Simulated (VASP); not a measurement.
Given:

```
MnB2
1.0
    2.94083     0.00000     0.00000
   -1.47042     2.54683     0.00000
    0.00000     0.00000     3.04774
Mn B
1 2
Cartesian
  0.00000   0.00000   0.00000
  0.00000   1.69789   1.52387
  1.47042   0.84894   1.52387
```

The numbers are results of PBEsol GGA, VASP's PBE PAW potentials (set 64) (plane waves; VASP), not measurements. Numerical set-up: 240 eV cut-off, 3×3×3 Γ-centred mesh shifted by (0.5, 0.5, 0.5), first-order Methfessel-Paxton smearing of 0.14 eV, potentials Mn_pv B.

At this cut-off the stress carries a Pulay error, which pulls relaxed volumes low. Energy and stress use the plane-wave basis of the starting cell.

Problem. The ions, cell shape and volume are relaxed. Give the cell that the relaxation ends in.

Solution. 
```
MnB2
1.0
    2.98602     0.00000     0.00000
   -1.49301     2.58597     0.00000
    0.00000     0.00000     2.58735
Mn B
1 2
Direct
  0.00000   0.00000   0.00000
  0.33333   0.66667   0.50000
  0.66667   0.33333   0.50000
```
Space group P6/mmm (191), at a tolerance of 0.03 Å.

Problem. How do energy and volume change from the first to the last step?

Solution. The energy (σ→0) changes by -140.6 meV/atom and the volume by -12.5 %, in 21 ionic steps.

The structure comes from a computed database's MnB2 entry (P6/mmm); how it stands against other phases isn't given here. This run relaxes it. Symmetry was kept, so distortions that lower it aren't found. The k-mesh is coarse (spacing up to 0.81 per Å, 2π included), so the numbers may not be converged in it. The run is not spin-polarised, so no magnetic state was tried. The electron count is odd and the run is not spin-polarised, which forces a metal.
